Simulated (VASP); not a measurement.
```
Sn
1.0
    0.00000     3.24450     3.24450
    3.24450     0.00000     3.24450
    3.24450     3.24450     0.00000
Sn
2
Direct
  0.00000   0.00000   0.00000
  0.25000   0.25000   0.25000
```

These are PBE GGA, VASP's PBE PAW potentials (set 64) (plane waves; VASP) values and carry that method's errors. Numerical set-up: PREC = Normal, 500 eV cut-off, 4×4×4 Γ-centred mesh, Gaussian smearing of 0.010 eV, potentials Sn_d_GW.

Problem. Give the stress tensor in GPa (positive for a compressed cell).

Solution. 
```
3.91  0.00  0.00
0.00  3.91  0.00
0.00  0.00  3.91
```
The pressure is its mean diagonal, 3.91 GPa.

The compound is Sn in the diamond structure, grey tin, stable below 13 °C. The cell was not relaxed at this level. The k-mesh is coarse (spacing up to 0.42 per Å, 2π included), so the numbers may not be converged in it.
